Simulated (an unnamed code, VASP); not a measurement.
**Cross-check of Pt (111) between VASP and the unnamed code**

Wanted: the spread between two codes on one cell, functional and k mesh. Of the first pair: The structure shown is the start of the unnamed-code relaxation below; VASP solves that cell, so the two are compared at the walk's first step.

Program: the unnamed code. Level of theory: plane waves, with VASP 6.6.1 beside it; PBEsol. Results are calculated unless marked as measured.

### Step 1. Set-up

The cell holds 4 atoms: 4 Pt. Cell: a = 2.772 Å, b = 2.772 Å, c = 24.790 Å, α = 90.0°, β = 90.0°, γ = 60.0°. Vacuum lies along c.

### Step 2. The unnamed code: relaxation, PBEsol

The unnamed code runs on its default PAW (the set named soft_2) files.

The two programs are compared at the cell with which this relaxation starts, whose forces are those of its first step.

input.yaml reads:

```yaml
crystal:
  lattice:
    - [2.7718585823, 0.0, 0.0]
    - [1.3859292911, 2.4004999479, 0.0]
    - [0.0, 0.0, 24.7896391657]
  atoms:
    - { symbol: Pt, position: [0.0, 0.0, 0.3630549013] }
    - { symbol: Pt, position: [0.3333333333, 0.3333333333, 0.4543516338] }
    - { symbol: Pt, position: [0.6666666667, 0.6666666667, 0.5456483662] }
    - { symbol: Pt, position: [0.0, 0.0, 0.6369450987] }
kpoints:
  mp_grid: { grid: [12, 12, 1] }
hamiltonian:
  xc: pbesol
scf:
  occupations: { method: fermi_dirac, width: 0.1 }
  convergence: { dr2_threshold: 1.0e-08 }
efield:
  axis: 3
  dipole_correction: true
  ramp_position: 0.97
  ramp_width: 0.06
relax:
  f_tol: 0.02
  max_steps: 60
  constraints: [{ sites: [0, 1] }]
output:
  write_potential: true
  write_density: true
  volumetric_format: npy
```

Started as:

```bash
$ dft run input.yaml --threads 4 --pin off --max-ram 12288MiB --backend cpu --events-out ev --progress --plain --runs-dir out
```

Numbers of over 12 decimals in the logs are rounded to 6 here.

The program printed:

```text
Engine: dft, x86_64-unknown-linux-gnu
Pseudopotentials: kind: paw
Pseudopotential: Pt, paw, valence charge 18, recommended cutoff 420 eV (normal), Pt.paw
Functional definition: PBEsol
  exchange = pbesol_x
  correlation = pbesol_c
Crystal: 4 atoms, lattice volume = 164.946 Å³
Basis set: ecut = 420 eV, 3263 PW (Γ), exchange–correlation on 40×40×360 points (8 copies of the dense FFT grid, shifted against one another)
Bands: 44, of which v1, the nominal top of the filled ones, is band 36 counted from 1 (35 counted from 0)
Symmetry: 6 space group operations
k-points: 19 of 144 (time reversal used)
Non-local potential: Pt, projectors of the file, l = 0: 3, l = 1: 2, l = 2: 2, l = 3: 1
PAW form: soft (Blöchl's): semilocal exchange-correlation on the pseudo side does not see the compensation charge
PAW frozen core: Pt, regenerated for the run's functional, and the local potential with it (the file was generated under x = pbe(κ = 0.804, μ = 0.219515), c = pbe(β = 0.066725))
PAW one-centre angular grid: Pt, 590 points (default); XC on 64 Gauss nodes
Initial density: superposition of atomic densities (neutral atoms: chi_scale 0, normalization atom), corrected by the library's trained network
Initial wavefunctions: pseudopotential atomic-orbital guess
Functional: x = pbesol(κ = 0.804, μ = 0.123457), c = pbesol(β = 0.046)
SCF iter   1: F=—  HF=-49533.913841 eV  |F-HF|=—  |Δ(HF+E_count)|=         —  Δρ=6.68e-3  dr2=3.03e-1  ethr=1.77e-3  p=0.000 e·Å  D=2.45e-13 V/Å  ΔV_dip=-0.00 eV  dr2_dipole=4.86e-7  V_vac-E_F(+/−)=5.33/5.33 eV  ⟨swp⟩=8.9  Hψ=3898  notcnv=0  defer=3
efield: sawtooth ramp at fractional position 0.9700 (set: `efield.ramp_position`, or a place that a band, a saddle search or an elastic batch's reference lends), width 0.0600; the density the first Hamiltonian is built on has a dipole p = 0.000 e·Å; the dipole correction subtracts the counter field D = 2.45e-13 V/Å, which shifts the + side's vacuum level by -0.00 eV against the − side's; the planar-averaged density in the ramp window peaks in size at 7.4e-6 e/Å³
preconditioner: auto → LDOS  [metal: Δε(μ)=0.015 eV  Ē_g=7.789 eV  σ=0.100 eV  W_gap=0.04  n_scr=18 (ndim 8)  ℏωp=18.3 eV  f_vac=0.582  D(μ)=6.46/eV (n_scr^D=38)  β→1.0]
SCF iter   2: F=—  HF=-49533.906558 eV  |F-HF|=—  |Δ(HF+E_count)|=   7.28e-3  Δρ=4.19e-3  dr2=4.10e-2  ethr=4.21e-4  p=-0.000 e·Å  D=-4.42e-6 V/Å  ΔV_dip=0.00 eV  dr2_dipole=2.05e-7  V_vac-E_F(+/−)=5.86/5.86 eV  ⟨swp⟩=3.5  Hψ=1489  notcnv=0  defer=17
SCF iter   3: F=—  HF=-49533.902759 eV  |F-HF|=—  |Δ(HF+E_count)|=   3.80e-3  Δρ=2.01e-3  dr2=2.64e-2  ethr=5.70e-5  p=0.000 e·Å  D=6.91e-6 V/Å  ΔV_dip=-0.00 eV  dr2_dipole=2.16e-8  V_vac-E_F(+/−)=5.72/5.72 eV  ⟨swp⟩=2.4  Hψ=1492  notcnv=0  defer=17
SCF iter   4: F=—  HF=-49533.900430 eV  |F-HF|=—  |Δ(HF+E_count)|=   2.33e-3  Δρ=5.55e-4  dr2=7.73e-4  ethr=3.66e-5  p=-0.000 e·Å  D=-5.14e-6 V/Å  ΔV_dip=0.00 eV  dr2_dipole=1.46e-9  V_vac-E_F(+/−)=5.82/5.82 eV  ⟨swp⟩=2.1  Hψ=1120  notcnv=0  defer=17
SCF iter   5: F=—  HF=-49533.900394 eV  |F-HF|=—  |Δ(HF+E_count)|=   3.59e-5  Δρ=2.32e-4  dr2=2.15e-4  ethr=1.07e-6  p=-0.000 e·Å  D=-6.38e-8 V/Å  ΔV_dip=0.00 eV  dr2_dipole=6.58e-11  V_vac-E_F(+/−)=5.80/5.80 eV  ⟨swp⟩=2.8  Hψ=1494  notcnv=0  defer=17
SCF iter   6: F=—  HF=-49533.900391 eV  |F-HF|=—  |Δ(HF+E_count)|=   3.44e-6  Δρ=4.16e-5  dr2=4.58e-6  ethr=2.99e-7  p=-0.000 e·Å  D=-1.01e-6 V/Å  ΔV_dip=0.00 eV  dr2_dipole=3.28e-10  V_vac-E_F(+/−)=5.79/5.79 eV  ⟨swp⟩=2.0  Hψ=1186  notcnv=0  defer=17
SCF iter   7: F=—  HF=-49533.900397 eV  |F-HF|=—  |Δ(HF+E_count)|=   6.36e-6  Δρ=1.90e-5  dr2=3.80e-7  ethr=6.37e-9  p=-0.000 e·Å  D=-6.79e-7 V/Å  ΔV_dip=0.00 eV  dr2_dipole=1.44e-10  V_vac-E_F(+/−)=5.79/5.79 eV  ⟨swp⟩=3.3  Hψ=1624  notcnv=0  defer=15
SCF iter   8: F=—  HF=-49533.900398 eV  |F-HF|=—  |Δ(HF+E_count)|=   8.65e-7  Δρ=6.16e-6  dr2=2.58e-8  ethr=5.27e-10  p=-0.000 e·Å  D=-2.39e-7 V/Å  ΔV_dip=0.00 eV  dr2_dipole=2.40e-11  V_vac-E_F(+/−)=5.79/5.79 eV  ⟨swp⟩=2.2  Hψ=1277  notcnv=0  defer=13
SCF iter   9: F=-49533.900398 eV  HF=-49533.900398 eV  |F-HF|=2.40e-8  |Δ(HF+E_count)|=   2.33e-7  Δρ=1.22e-6  dr2=1.20e-9  ethr=1.39e-11  p=-0.000 e·Å  D=-1.48e-7 V/Å  ΔV_dip=0.00 eV  dr2_dipole=1.50e-12  V_vac-E_F(+/−)=5.79/5.79 eV  ⟨swp⟩=10.6  Hψ=6029  notcnv=0
SCF 1 converged in 9 iterations: F = -49533.900398 eV  dr2 = 1.20e-9
  greatest PAW one-centre occupation: 1.000 electrons in one spin orbital (limit 2), on the Pt atom at site 2 (counted from 0), in its partial waves of l = 0
relax step   1: F+E_penalty+E_count = -49533.90039805 eV  Δ(F+E_penalty+E_count) = +0.000e0 eV  max|allowed force component| = 2.115e-1 eV/Å  Δτ_max = 0.0000 Å  (9 SCF iters, accepted)
Initial density: handed on by an earlier stage of this run
Initial wavefunctions: those handed on with the density
iter 1 solved again at ethr=1.84e-5 eV; its pass at ethr=3.10e-3 eV (dr2=1.33e-2 eV) is discarded
[...]
efield: sawtooth ramp at fractional position 0.9700 (set: `efield.ramp_position`, or a place that a band, a saddle search or an elastic batch's reference lends), width 0.0600; the density the first Hamiltonian is built on has a dipole p = -0.000 e·Å; the dipole correction subtracts the counter field D = -2.06e-4 V/Å, which shifts the + side's vacuum level by +0.01 eV against the − side's; the planar-averaged density in the ramp window peaks in size at 3.1e-7 e/Å³
preconditioner: auto → LDOS  [metal: Δε(μ)=0.013 eV  Ē_g=7.879 eV  σ=0.100 eV  W_gap=0.03  n_scr=18 (ndim 8)  ℏωp=18.3 eV  f_vac=0.584  D(μ)=6.58/eV (n_scr^D=50)  β→1.0]
SCF iter   2: F=—  HF=-49533.903414 eV  |F-HF|=—  |Δ(HF+E_count)|=   1.47e-4  Δρ=9.07e-4  dr2=2.90e-3  ethr=4.21e-6  p=0.001 e·Å  D=1.37e-3 V/Å  ΔV_dip=-0.03 eV  dr2_dipole=6.45e-4  V_vac-E_F(+/−)=5.75/5.79 eV  ⟨swp⟩=2.6  Hψ=1758  notcnv=0  defer=18
SCF iter   3: F=—  HF=-49533.902838 eV  |F-HF|=—  |Δ(HF+E_count)|=   5.76e-4  Δρ=2.25e-4  dr2=2.53e-4  ethr=4.03e-6  p=-0.000 e·Å  D=-4.62e-4 V/Å  ΔV_dip=0.01 eV  dr2_dipole=1.42e-5  V_vac-E_F(+/−)=5.80/5.78 eV  ⟨swp⟩=2.1  Hψ=1285  notcnv=0  defer=18
SCF iter   4: F=—  HF=-49533.902808 eV  |F-HF|=—  |Δ(HF+E_count)|=   2.94e-5  Δρ=7.32e-5  dr2=1.34e-5  ethr=3.51e-7  p=-0.000 e·Å  D=-9.09e-5 V/Å  ΔV_dip=0.00 eV  dr2_dipole=3.69e-7  V_vac-E_F(+/−)=5.79/5.78 eV  ⟨swp⟩=3.2  Hψ=1455  notcnv=0  defer=18
SCF iter   5: F=—  HF=-49533.902795 eV  |F-HF|=—  |Δ(HF+E_count)|=   1.37e-5  Δρ=2.44e-5  dr2=5.37e-6  ethr=1.86e-8  p=-0.000 e·Å  D=-9.36e-5 V/Å  ΔV_dip=0.00 eV  dr2_dipole=1.95e-8  V_vac-E_F(+/−)=5.79/5.78 eV  ⟨swp⟩=2.4  Hψ=1343  notcnv=0  defer=18
SCF iter   6: F=—  HF=-49533.902792 eV  |F-HF|=—  |Δ(HF+E_count)|=   2.36e-6  Δρ=1.29e-5  dr2=2.46e-6  ethr=7.45e-9  p=-0.000 e·Å  D=-9.68e-5 V/Å  ΔV_dip=0.00 eV  dr2_dipole=1.16e-7  V_vac-E_F(+/−)=5.79/5.78 eV  ⟨swp⟩=1.9  Hψ=1042  notcnv=0  defer=18
SCF iter   7: F=—  HF=-49533.902792 eV  |F-HF|=—  |Δ(HF+E_count)|=   3.46e-9  Δρ=6.18e-6  dr2=2.94e-7  ethr=3.42e-9  p=-0.000 e·Å  D=-9.46e-5 V/Å  ΔV_dip=0.00 eV  dr2_dipole=3.93e-8  V_vac-E_F(+/−)=5.79/5.78 eV  ⟨swp⟩=1.2  Hψ=832  notcnv=0  defer=18
SCF iter   8: F=—  HF=-49533.902792 eV  |F-HF|=—  |Δ(HF+E_count)|=   7.80e-9  Δρ=2.02e-6  dr2=1.24e-8  ethr=4.08e-10  p=-0.000 e·Å  D=-8.00e-5 V/Å  ΔV_dip=0.00 eV  dr2_dipole=1.55e-11  V_vac-E_F(+/−)=5.79/5.78 eV  ⟨swp⟩=2.3  Hψ=1179  notcnv=0  defer=18
SCF iter   9: F=-49533.902792 eV  HF=-49533.902792 eV  |F-HF|=4.79e-9  |Δ(HF+E_count)|=   9.81e-9  Δρ=7.91e-7  dr2=2.97e-9  ethr=1.39e-11  p=-0.000 e·Å  D=-7.96e-5 V/Å  ΔV_dip=0.00 eV  dr2_dipole=6.84e-10  V_vac-E_F(+/−)=5.79/5.78 eV  ⟨swp⟩=9.9  Hψ=5717  notcnv=0
SCF 3 converged in 9 iterations: F = -49533.902792 eV  dr2 = 2.97e-9
relax step   3: F+E_penalty+E_count = -49533.90279218 eV  Δ(F+E_penalty+E_count) = -2.394e-3 eV  max|allowed force component| = 5.789e-3 eV/Å  Δτ_max = 0.0262 Å  (9 SCF iters, accepted)
NSCF: frozen V_eff on 19 k-points
the band table was solved once a step of the walk had ended and its energy, with any forces and stress, was formed, with the checks that follow a solve (4664 applications of the Hamiltonian). They found nothing against the state; the energy, forces and stress were not computed again (output.eigenvalues in the input reference)
WARN: The output density's exchange-correlation potential varies sharply where the density is thin. Do not read a vacuum level from v_tot or v_xc, or from such a field of the output density. On a cell that repeats whose density bears no net charge and no dipole along the vacuum's axis use v_es (v_loc + v_h of the components); under efield.dipole_correction with no amplitude use v_es + v_field, which holds any externa [...]
SCF converged after 9 iterations
Free energy (F): -49533.902792 eV
Harris-Foulkes:  -49533.902792 eV  (|F-HF|=4.79e-9)
Internal energy: -49533.688247 eV  (E = F + TS)
E sigma→0 (E₀):  -49533.795520 eV
Entropy (-TS):   -0.214545 eV (-53.636 meV/atom)
Fermi energy:    4.792241 eV
Dipole field:    D = -0.000118 V/Å  (p = -0.000108 e·Å, saw-weighted, corrected)
Work function:   Φ+ = 5.7864 eV   Φ− = 5.7835 eV
Levels:          The Fermi level and band energies are counted from a zero that moves with the ramp; work functions are not
--- Per-component energies (eV) ---
  E_band       = -1834.195154
  E_kinetic    = 2547.289881
  E_local      = -126643.172645  (includes V_loc(G=0)·N_el)
  E_nonlocal   = 812.877985
  E_hartree    = 61909.361728
  E_xc         = -1038.253698
  E_vxc        = -1205.442878  (∫ρ·V_xc dr)
  E_paw        = -37265.509040  (= ΣΔE_a)
  E_vpaw       = -1164.468523  (= ΣTr[D̂ρ^β])
  E_aug_tail   = 0.000759  (compensation charges beyond the density's cutoff)
  E_efield     = 0.000000  (sawtooth field / dipole correction)
  E_vefield    = -0.000101  (∫n·V_field dr)
  E_ewald      = 50142.568859
  E_core_change = 1.147925  (= ΣΔE_core)
  E_smearing   = -0.214545  (= −TS)
  E_closure    = 0.000000  (closes the sum)
  Σ components = -49533.902792   (vs F -49533.902792, Δ=0.00e0)
--- Forces (eV/Å), atoms counted from 1 ---
  atom   1  Pt     0.00000000    -0.00000000    -0.03210077
  atom   2  Pt     0.00000000     0.00000000     0.02868609
  atom   3  Pt    -0.00000000    -0.00000000     0.00578917
  atom   4  Pt    -0.00000000     0.00000000    -0.00236313
  max |Σ_I F_I| component: 1.14e-5 eV/Å
--- Band table (eV; the first three rows and the last of 19) ---
  k-point 0: bands = [... 32 lower, 3.1733, 3.5266, 3.5266, 4.2798, 4.2798, 4.3236, 4.7845, 4.7845, ... 4 higher]
  k-point 1: bands = [... 32 lower, 3.0485, 3.3951, 3.5560, 3.6760, 4.1155, 4.2753, 4.7977, 5.2889, ... 4 higher]
  k-point 2: bands = [... 32 lower, 2.8812, 2.9635, 3.3280, 3.5625, 4.2609, 4.4937, 4.8286, 6.2917, ... 4 higher]
  k-point 18: bands = [... 32 lower, 4.1049, 4.4914, 4.5082, 4.5090, 9.6094, 9.6838, 9.6841, 10.4675, ... 4 higher]
--- Relaxed structure (3 steps of the walk, 2 accepted, 0 SCFs on fresh bases) ---
  F+E_penalty+E_count = -49533.90279218 eV   max|allowed force component| = 5.789e-3 eV/Å
  atoms:
    - { symbol: Pt, position: [0.0, 0.0, 0.363055] }
    - { symbol: Pt, position: [0.333333, 0.333333, 0.454352] }
    - { symbol: Pt, position: [0.666667, 0.666667, 0.544591] }
    - { symbol: Pt, position: [-3.2707624313093307e-19, 1.6353812156546583e-19, 0.636089] }
```

Wall time 13 s (4 threads of Intel Xeon Platinum 8259CL at 2.50GHz (Skylake/Cascade Lake), shared host); peak memory 0.58 GiB.

Reading the cycles: dr2 is the Hartree energy of the density residual (eV), the measure of convergence; HF is the Harris–Foulkes estimate of the energy, which meets the free energy F at convergence.

(Continued in part 2 of 3.)

[Lines on the potential files, build, host, timing and source positions are cut from VASP's logs without a mark.]

[Logs are printed without paths, hosts, clocks, repeated set-up lines and the standing remarks that a program may print on its own settings, such as how far it seeks lower states.]

[Hosts, paths, dates, database ids (printed as entryN), source tags and the programs' standing remarks are cut or masked in the printed files.]

[VASP runs that did not converge can be left out without a line of their own.]
